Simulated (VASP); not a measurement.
Consider the following.

```xyz
4
Lattice="1.8120 -3.1384 0.0000 1.8120 3.1384 0.0000 0.0000 0.0000 5.4372" Properties=species:S:1:pos:R:3 pbc="T T T"
Mn     0.0000     0.0000     2.7186
Mn     0.0000     0.0000     0.0000
As     1.8120     1.0461     1.3593
As     1.8120    -1.0461     4.0779
```
Starting moments (μB, in the order of the record's atoms Mn Mn As As): 2.7 2.7 -0.1 -0.1.

Method: optB86b-vdW, VASP's PBE PAW potentials (set 64) (plane waves; VASP 6.6.1). Settings: 520 eV cut-off, Gaussian smearing of 0.050 eV, potentials Mn_pv As.

### Question
Give the spin-up energies of bands 11 to 24 at the high-symmetry points, in eV from the Fermi level.

### Answer

```json
[
 {"band": "11", "Γ": "-4.31", "M": "-4.19", "K": "-5.20", "A": "-3.53", "L": "-3.58", "H": "-4.88"},
 {"band": "12", "Γ": "-3.38", "M": "-4.04", "K": "-3.87", "A": "-3.53", "L": "-3.58", "H": "-4.88"},
 {"band": "13", "Γ": "-2.76", "M": "-3.53", "K": "-3.87", "A": "-3.53", "L": "-3.42", "H": "-3.53"},
 {"band": "14", "Γ": "-2.76", "M": "-3.48", "K": "-2.71", "A": "-3.53", "L": "-3.42", "H": "-3.53"},
 {"band": "15", "Γ": "-2.45", "M": "-2.26", "K": "-2.43", "A": "-2.26", "L": "-2.24", "H": "-2.23"},
 {"band": "16", "Γ": "-2.45", "M": "-2.05", "K": "-1.92", "A": "-2.26", "L": "-2.24", "H": "-2.23"},
 {"band": "17", "Γ": "-1.37", "M": "-1.82", "K": "-1.92", "A": "-2.26", "L": "-1.91", "H": "-1.86"},
 {"band": "18", "Γ": "-1.37", "M": "-1.81", "K": "-1.58", "A": "-2.26", "L": "-1.91", "H": "-1.86"},
 {"band": "19", "Γ": "0.23", "M": "-1.70", "K": "-1.58", "A": "-0.59", "L": "-1.58", "H": "-1.08"},
 {"band": "20", "Γ": "0.67", "M": "-1.41", "K": "-1.26", "A": "-0.59", "L": "-1.58", "H": "-1.08"},
 {"band": "21", "Γ": "0.67", "M": "-1.21", "K": "-0.12", "A": "2.50", "L": "0.81", "H": "-1.08"},
 {"band": "22", "Γ": "1.91", "M": "0.09", "K": "-0.12", "A": "2.50", "L": "0.81", "H": "-1.08"},
 {"band": "23", "Γ": "3.42", "M": "1.72", "K": "0.83", "A": "2.50", "L": "1.94", "H": "3.37"},
 {"band": "24", "Γ": "3.42", "M": "3.82", "K": "0.83", "A": "2.50", "L": "1.94", "H": "3.37"}
]
```

### Question
Give the spin-down energies of bands 11 to 24 at the high-symmetry points, in eV from the Fermi level.

### Answer

```json
[
 {"band": "11", "Γ": "-3.25", "M": "-3.43", "K": "-4.63", "A": "-2.31", "L": "-2.68", "H": "-4.59"},
 {"band": "12", "Γ": "-1.56", "M": "-3.40", "K": "-3.19", "A": "-2.31", "L": "-2.68", "H": "-4.59"},
 {"band": "13", "Γ": "-0.56", "M": "-3.07", "K": "-3.19", "A": "-2.31", "L": "-2.46", "H": "-2.39"},
 {"band": "14", "Γ": "-0.56", "M": "-2.18", "K": "-2.61", "A": "-2.31", "L": "-2.46", "H": "-2.39"},
 {"band": "15", "Γ": "-0.27", "M": "-1.75", "K": "-0.44", "A": "0.08", "L": "-0.32", "H": "0.18"},
 {"band": "16", "Γ": "-0.27", "M": "0.47", "K": "0.43", "A": "0.08", "L": "-0.32", "H": "0.18"},
 {"band": "17", "Γ": "0.69", "M": "0.48", "K": "0.43", "A": "0.08", "L": "0.69", "H": "0.27"},
 {"band": "18", "Γ": "0.69", "M": "0.53", "K": "0.86", "A": "0.08", "L": "0.69", "H": "0.27"},
 {"band": "19", "Γ": "1.11", "M": "0.60", "K": "0.87", "A": "0.74", "L": "0.82", "H": "1.05"},
 {"band": "20", "Γ": "1.11", "M": "1.20", "K": "0.87", "A": "0.74", "L": "0.82", "H": "1.05"},
 {"band": "21", "Γ": "1.83", "M": "1.21", "K": "1.69", "A": "3.43", "L": "2.12", "H": "1.33"},
 {"band": "22", "Γ": "2.60", "M": "2.04", "K": "1.69", "A": "3.43", "L": "2.12", "H": "1.33"},
 {"band": "23", "Γ": "4.10", "M": "3.49", "K": "2.49", "A": "3.43", "L": "3.28", "H": "4.37"},
 {"band": "24", "Γ": "4.64", "M": "4.83", "K": "2.49", "A": "3.43", "L": "3.28", "H": "4.37"}
]
```

It has no gap at this level: it comes out as a metal or semimetal.

The compound is MnAs in the NiAs type structure. It was relaxed first, which changed the volume by -9 %.
